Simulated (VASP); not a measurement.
Mo$_{2}$N (space group I4_1/amd): the measured cell of entry 1541975 of the Crystallography Open Database is

```yaml
crystal:
  lattice:
    - [-2.10000, 2.10000, 4.00000]
    - [2.10000, -2.10000, 4.00000]
    - [2.10000, 2.10000, -4.00000]
  atoms:
    - { symbol: Mo, position: [0.25800, 0.25800, 0.00000] }
    - { symbol: Mo, position: [0.00800, 0.50800, 0.50000] }
    - { symbol: Mo, position: [0.49200, 0.99200, 0.50000] }
    - { symbol: Mo, position: [0.74200, 0.74200, 0.00000] }
    - { symbol: N, position: [0.00000, 0.00000, 0.00000] }
    - { symbol: N, position: [0.75000, 0.25000, 0.50000] }
```

Calculation: PBEsol GGA, VASP's PBE PAW potentials (set 64) (plane waves; VASP). Numerical set-up: 520 eV cut-off, 11×11×11 Γ-centred mesh, tetrahedra with Blöchl corrections, potentials Mo_sv N.

The calculation is for a static lattice at zero pressure; the measurement, whose temperature isn't given here, holds thermal and zero-point expansion. The entry's conditions were not checked, so it may have been measured under pressure.

**Question.** How far does the relaxed conventional cell lie from the measured one?

**Answer.** 
|  | measured | computed | difference |
|---|---|---|---|
| a (Å) | 4.200 | 4.213 | +0.3 % |
| c (Å) | 8.000 | 7.967 | -0.4 % |
| V (Å³/atom) | 11.76 | 11.79 | +0.2 % |

The structure comes from a measured Mo2N entry (I4_1/amd) of the Crystallography Open Database, whose conditions weren't checked. It was relaxed first. Symmetry was kept, so distortions that lower it aren't found.
